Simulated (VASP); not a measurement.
# BaB6 (P4/mmm) in VASP: single point with PBE

Aim: the single point of BaB6 with PBE.

All numbers are computed with VASP 6.6.1; they aren't measurements. Logs are shortened: lines on timing, memory, paths and dates and some standing lists are left out, and cuts for length are marked.

## (1) The cell of the first run

The structure is tetragonal, space group P4/mmm (No. 123). Conventional cell: a = 4.595 Å, b = 4.595 Å, c = 4.374 Å, α = 90.00°, β = 90.00°, γ = 90.00°. Ba (site symmetry 4/mmm) has 32 B at 3.00 to 4.09 Å within 4.1 Å. B (site symmetry m2m) has 4 B at 1.68 to 1.77 Å within 2.2 Å. B (site symmetry 4mm) has 5 B at 1.74 to 1.77 Å within 2.3 Å.

The cell was generated, and may not be a known phase.

## (2) Single point, PBE

INCAR reads:

```
SYSTEM = BaB6
PREC     = Accurate       ! precision mode
ENCUT    = 500            ! plane-wave cutoff, eV
EDIFF    = 1E-6           ! SCF threshold, eV
ISMEAR   = 0              ! smearing method
SIGMA    = 0.1            ! smearing width, eV
LREAL    = .False.        ! projectors in reciprocal space
LASPH    = .True.         ! aspherical terms in the spheres
NELM     = 120            ! most SCF steps
ALGO     = Normal         ! electronic algorithm
ISIF     = 2              ! what is computed and relaxed
LWAVE    = .False.        ! write WAVECAR
LCHARG   = .False.        ! write CHGCAR
GGA      = PE             ! functional
NBANDS   = 23             ! bands
GGA_COMPAT= .False.
```

KPOINTS reads:

```
regular mesh
0
Gamma
  4 4 4
  0 0 0
```

POSCAR reads:

```
BaB6
1.0
    4.5946407365      0.0000000000      0.0000000000
    0.0000000000      4.5946407365      0.0000000000
    0.0000000000      0.0000000000      4.3740469649
Ba B
1 6
Direct
    0.5000000000      0.5000000000      0.1819494934
    0.1831214114      0.1831214114      0.6819440726
    0.8168785886      0.8168785886      0.6819440726
    0.8168785886      0.1831214114      0.6819440726
    0.1831214114      0.8168785886      0.6819440726
    0.0000000000      0.0000000000      0.9830188812
    0.0000000000      0.0000000000      0.3808527449
```

Potentials or basis: VASP PAW PBE potentials, release 64 (Ba_sv, B).

Launch:

```
> cat potpaw_PBE.64/Ba_sv/POTCAR potpaw_PBE.64/B/POTCAR > POTCAR
> mpirun -np 1 vasp_std > vasp.out
```

OUTCAR:

```text
SYSTEM = BaB6
   PREC = Accurate
   ENCUT = 500
   EDIFF = 1E-6
   ISMEAR = 0
   LREAL = .False.
   LASPH = .True.
   NELM = 120
   ISIF = 2
   GGA = PE

 ion  position               nearest neighbor table
   1  0.500  0.500  0.182-   2 3.00   3 3.00   4 3.00   5 3.00   2 3.00   3 3.00   4 3.00   5 3.00
                             7 3.36   7 3.36   7 3.36   7 3.36   6 3.36   6 3.36   6 3.36   6 3.36
   2  0.183  0.183  0.682-   4 1.68   5 1.68   6 1.77   7 1.77   1 3.00   1 3.00
   3  0.817  0.817  0.682-   4 1.68   5 1.68   6 1.77   7 1.77   1 3.00   1 3.00
   4  0.817  0.183  0.682-   2 1.68   3 1.68   6 1.77   7 1.77   1 3.00   1 3.00
   5  0.183  0.817  0.682-   2 1.68   3 1.68   6 1.77   7 1.77   1 3.00   1 3.00
   6  0.000  0.000  0.983-   7 1.74   3 1.77   4 1.77   5 1.77   2 1.77   1 3.36   1 3.36   1 3.36
                             1 3.36
   7  0.000  0.000  0.381-   6 1.74   3 1.77   4 1.77   5 1.77   2 1.77   1 3.36   1 3.36   1 3.36
                             1 3.36

  LATTYP: Found a simple tetragonal cell.
 ALAT       =     4.5946407365
 C/A-ratio  =     0.9519888966

  Lattice vectors:

 A1 = (   4.5946407365,   0.0000000000,   0.0000000000)
 A2 = (   0.0000000000,   4.5946407365,   0.0000000000)
 A3 = (   0.0000000000,   0.0000000000,   4.3740469649)

Analysis of symmetry for initial positions (statically):
=====================================================================
 Subroutine PRICEL returns:
 Original cell was already a primitive cell.

 Routine SETGRP: Setting up the symmetry group for a
 simple tetragonal supercell.

 Subroutine GETGRP returns: Found  8 space group operations
 (whereof  8 operations were pure point group operations)
 out of a pool of 16 trial point group operations.

The static configuration has the point symmetry C_4v.

Analysis of symmetry for dynamics (positions and initial velocities):
=====================================================================
 Subroutine PRICEL returns:
 Original cell was already a primitive cell.

 Routine SETGRP: Setting up the symmetry group for a
 simple tetragonal supercell.

 Subroutine GETGRP returns: Found  8 space group operations
 (whereof  8 operations were pure point group operations)
 out of a pool of 16 trial point group operations.

The dynamic configuration has the point symmetry C_4v.

 Subroutine INISYM returns: Found  8 space group operations
 (whereof  8 operations are pure point group operations),
 and found     1 'primitive' translations

----------------------------------------------------------------------------------------

                                     Primitive cell

  volume of cell :      92.3393

  direct lattice vectors                    reciprocal lattice vectors
     4.594640736  0.000000000  0.000000000     0.217644873  0.000000000  0.000000000
     0.000000000  4.594640736  0.000000000     0.000000000  0.217644873  0.000000000
     0.000000000  0.000000000  4.374046965     0.000000000  0.000000000  0.228621231

  length of vectors
     4.594640736  4.594640736  4.374046965     0.217644873  0.217644873  0.228621231

  position of ions in fractional coordinates (direct lattice)
     0.500000000  0.500000000  0.181949493
     0.183121411  0.183121411  0.681944073
     0.816878589  0.816878589  0.681944073
     0.816878589  0.183121411  0.681944073
     0.183121411  0.816878589  0.681944073
     0.000000000  0.000000000  0.983018881
     0.000000000  0.000000000  0.380852745

  ion indices of the primitive-cell ions
   primitive index   ion index
                 1           1
                 2           2
                 3           3
                 4           4
                 5           5
                 6           6
                 7           7

----------------------------------------------------------------------------------------

 KPOINTS: regular mesh

Automatic generation of k-mesh.
 Grid dimensions read from file:
 generate k-points for:    4    4    4

 Generating k-lattice:

  Cartesian coordinates                     Fractional coordinates (reciprocal lattice)
     0.054411218  0.000000000  0.000000000     0.250000000  0.000000000  0.000000000
     0.000000000  0.054411218  0.000000000     0.000000000  0.250000000  0.000000000
     0.000000000  0.000000000  0.057155308     0.000000000  0.000000000  0.250000000

  Length of vectors
     0.054411218  0.054411218  0.057155308

  Shift w.r.t. Gamma in fractional coordinates (k-lattice)
     0.000000000  0.000000000  0.000000000

 Subroutine IBZKPT returns following result:
 ===========================================

 Found     18 irreducible k-points:

 Following reciprocal coordinates:
            Coordinates               Weight
  0.000000  0.000000  0.000000      1.000000
  0.250000  0.000000  0.000000      4.000000
  0.500000  0.000000  0.000000      2.000000
  0.250000  0.250000  0.000000      4.000000
  0.500000  0.250000  0.000000      4.000000
  0.500000  0.500000  0.000000      1.000000
[... 10 lines left out ...]
  0.500000  0.250000  0.500000      4.000000
  0.500000  0.500000  0.500000      1.000000
   k-points           NKPTS =     18   k-points in BZ     NKDIM =     18   number of bands    NBANDS=     23
   number of dos      NEDOS =    301   number of ions     NIONS =      7
   total plane-waves  NPLWV =  41472
   dimension x,y,z NGX =    36 NGY =   36 NGZ =   32
   dimension x,y,z NGXF=    72 NGYF=   72 NGZF=   64
   ions per type =               1   6
   NGX,Y,Z   is equivalent  to a cutoff of  13.03, 13.03, 12.16 a.u.
   NGXF,Y,Z  is equivalent  to a cutoff of  26.05, 26.05, 24.32 a.u.
 SYSTEM =  BaB6
   PREC   = accura    normal or accurate (medium, high low for compatibility)
   ISTART =      0    job   : 0-new  1-cont  2-samecut
   ICHARG =      2    charge: 1-file 2-atom 10-const
   ISPIN  =      1    spin polarized calculation?
   LNONCOLLINEAR =      F non collinear calculations
   LSORBIT =      F    spin-orbit coupling
   LASPH  =      T    aspherical Exc in radial PAW
   ENCUT  =  500.0 eV  36.75 Ry    6.06 a.u.   8.38  8.38  7.97*2*pi/ulx,y,z
   NELM   =    120;   NELMIN=  2; NELMDL= -5     # of ELM steps
   EDIFF  = 0.1E-05   stopping-criterion for ELM
   LREAL  =      F    real-space projection
   EDIFFG = 0.1E-04   stopping-criterion for IOM
   NSW    =      0    number of steps for IOM
   IBRION =     -1    ionic relax: 0-MD 1-quasi-New 2-CG
   NFREE  =      0    steps in history (QN), initial steepest desc. (CG)
   ISIF   =      2    stress and relaxation
   ISYM   =      2    0-nonsym 1-usesym 2-fastsym
   POTIM  = 0.5000    time-step for ionic-motion
   TEBEG  =    0.0;   TEEND  =   0.0 temperature during run
   PSTRESS=    0.0 pullay stress
   NELECT =      28.0000    total number of electrons
   NUPDOWN=      -1.0000    fix difference up-down
   EMIN   =  10.00;   EMAX   =-10.00  energy-range for DOS
   EFERMI =   0.00;   METHOD = LEGACY
   ISMEAR =     0;   SIGMA  =   0.10  broadening in eV -4-tet -1-fermi 0-gaus
   EFERMI_NEDOS =   21; number of points for ismear=-14 and -15
   IALGO  =     38    algorithm
   IMIX   =      4    mixing-type and parameters
     AMIX     =   0.40;   BMIX     =  1.00
     AMIX_MAG =   1.60;   BMIX_MAG =  1.00
  volume/ion in A,a.u.               =      13.19        89.02
  Fermi-wavevector in a.u.,A,eV,Ry     =   1.099846  2.078408 16.458448  1.209662
  Thomas-Fermi vector in A             =   2.236248
   LORBIT       =      0    0 simple, 1 ext, 2 COOP (PROOUT), +10 PAW based schemes
   GGA     = PE    functional components
   LHFCALC =     F    Hartree Fock is set to
   AEXX    =    0.0000 exact exchange contribution
   IVDW    =     0    specifies the selected vdW correction
   LEPSILON=     F    determine dielectric tensor
   LRPA    =     F    only Hartree local field effects (RPA)
 non-spin polarized calculation
 Gauss-broadening in eV      SIGMA  =   0.10
  energy-cutoff  :      500.00
  volume of cell :       92.34
 maximum number of plane-waves:      2363
 NGX is ok and might be reduce to    36
   NGX = 17   NGY = 17   NGZ = 15

 number of electron      28.0000000 magnetization

 Free energy of the ion-electron system (eV)
  ---------------------------------------------------
  ext. energy  EPLUGINS =         0.00000000
  ---------------------------------------------------
  free energy    TOTEN  =       -38.96086002 eV

  energy without entropy =      -38.94972042  energy(sigma->0) =      -38.95529022

 E-fermi :   3.3670     XC(G=0):  -9.9425

 val. band max:        3.2484546106   @ k =   0.0000   0.0000   0.5000
 cond. band min:       3.3898584814   @ k =   0.2500   0.0000   0.2500
 fundamental gap:      0.1414038708
 Fermi energy:         3.3670204799

 k-point     1 :       0.0000    0.0000    0.0000
  band No.  band energies     occupation
      1     -23.6838      2.00000
      2     -11.2963      2.00000
      3      -9.0695      2.00000
      4      -9.0695      2.00000
      5      -8.8626      2.00000
      6      -3.4677      2.00000
[... 15 lines left out ...]
     22       9.2515      0.00000
     23       9.2515      0.00000

 k-point     2 :       0.2500    0.0000    0.0000
  band No.  band energies     occupation
      1     -23.6775      2.00000
      2     -11.3342      2.00000
      3      -9.0599      2.00000
      4      -9.0324      2.00000
      5      -8.8279      2.00000
      6      -4.1851      2.00000
[... 15 lines left out ...]
     22       8.4879      0.00000
     23      11.2301      0.00000

 k-point     3 :       0.5000    0.0000    0.0000
  band No.  band energies     occupation
      1     -23.6711      2.00000
      2     -11.3759      2.00000
      3      -9.0335      2.00000
      4      -8.9942      2.00000
      5      -8.7924      2.00000
      6      -4.7687      2.00000
[... 15 lines left out ...]
     22      10.0964      0.00000
     23      11.6142      0.00000
[... 339 lines left out ...]
 k-point    17 :       0.5000    0.2500    0.5000
  band No.  band energies     occupation
      1     -23.6415      2.00000
      2     -10.9928      2.00000
      3      -9.3117      2.00000
      4      -9.2890      2.00000
      5      -9.0623      2.00000
      6      -5.3413      2.00000
[... 15 lines left out ...]
     22       9.5646      0.00000
     23      10.6506      0.00000

 k-point    18 :       0.5000    0.5000    0.5000
  band No.  band energies     occupation
      1     -23.6359      2.00000
      2     -10.9408      2.00000
      3      -9.2467      2.00000
      4      -9.1920      2.00000
      5      -9.1920      2.00000
      6      -5.6032      2.00000
[... 15 lines left out ...]
     22       9.7234      0.00000
     23      10.1875      0.00000

------------------------ aborting loop because EDIFF is reached ----------------------------------------

  FORCE on cell =-STRESS in cart. coord.  units (eV):
  Direction    XX          YY          ZZ          XY          YZ          ZX
  --------------------------------------------------------------------------------------
  -------------------------------------------------------------------------------------
  Total        0.3657549      0.3657549      0.3460984      0.0000000      0.0000000     -0.0000000
  in kB        6.3462062      6.3462062      6.0051473      0.0000000      0.0000000     -0.0000000
  external PRESSURE =       6.2325199 kB  Pullay stress =       0.0000000 kB

 VOLUME and BASIS-vectors are now :
 -----------------------------------------------------------------------------
  energy-cutoff  :      500.00
  volume of cell :       92.34
      direct lattice vectors                 reciprocal lattice vectors
     4.594640736  0.000000000  0.000000000     0.217644873  0.000000000  0.000000000
     0.000000000  4.594640736  0.000000000     0.000000000  0.217644873  0.000000000
     0.000000000  0.000000000  4.374046965     0.000000000  0.000000000  0.228621231

 POSITION                                       TOTAL-FORCE (eV/Angst)
 -----------------------------------------------------------------------------------
      2.29732      2.29732      0.79586         0.000000      0.000000     -0.000148
      0.84138      0.84138      2.98286        -0.013668     -0.013668     -0.000346
      3.75326      3.75326      2.98286         0.013668      0.013668     -0.000346
      3.75326      0.84138      2.98286         0.013668     -0.013668     -0.000346
      0.84138      3.75326      2.98286        -0.013668      0.013668     -0.000346
      0.00000      0.00000      4.29977         0.000000     -0.000000      0.004944
      0.00000      0.00000      1.66587        -0.000000      0.000000     -0.003412
 -----------------------------------------------------------------------------------
    total drift:                                0.000000      0.000000     -0.000039

  FREE ENERGIE OF THE ION-ELECTRON SYSTEM (eV)
  ---------------------------------------------------
  free  energy   TOTEN  =       -38.9608600192 eV

  energy  without entropy=      -38.9497204229  energy(sigma->0) =      -38.95529022
```

Run time: 54 s. Hardware: 1 thread of Intel Xeon (Emerald Rapids), shared host; peak memory 0.2 GiB.

Results:

| Quantity | Value |
| --- | --- |
| Free energy | -38.9609 eV |
| Pressure | 0.6 GPa |
| Largest force | 0.019 eV/Å |
| Band gap on the k mesh | zero (bands 14 and 15 overlap by 1.25 eV) |

Forces in eV/Å, atoms in the order of the input:
```
Ba   0.000  0.000  0.000
B   -0.014 -0.014  0.000
B    0.014  0.014  0.000
B    0.014 -0.014  0.000
B   -0.014  0.014  0.000
B    0.000  0.000  0.005
B    0.000  0.000 -0.003
```

Levels at points of the mesh, in eV from the Fermi level:
| k point | band 12 | band 13 | band 14 | band 15 | band 16 | band 17 |
| --- | --- | --- | --- | --- | --- | --- |
| (0.00, 0.00, 0.00) | -1.61 | -1.61 | 0.76 | 1.20 | 1.20 | 3.52 |
| (0.50, 0.00, 0.00) | -1.57 | -1.22 | -0.24 | -0.18 | 1.73 | 2.14 |
| (0.50, 0.50, 0.00) | -2.22 | -0.83 | 0.53 | 1.23 | 1.23 | 3.36 |
| (0.00, 0.00, 0.50) | -2.74 | -2.57 | -0.12 | -0.12 | 1.77 | 1.88 |
| (0.50, 0.00, 0.50) | -2.48 | -1.57 | -0.77 | 0.15 | 3.96 | 4.06 |
| (0.50, 0.50, 0.50) | -1.49 | -0.77 | 0.22 | 0.82 | 0.82 | 3.24 |

Caveat: spin-orbit coupling is left out, which moves the levels of the heavy elements.

The gap in the log of VASP goes by the Fermi energy; the results here count the filled bands.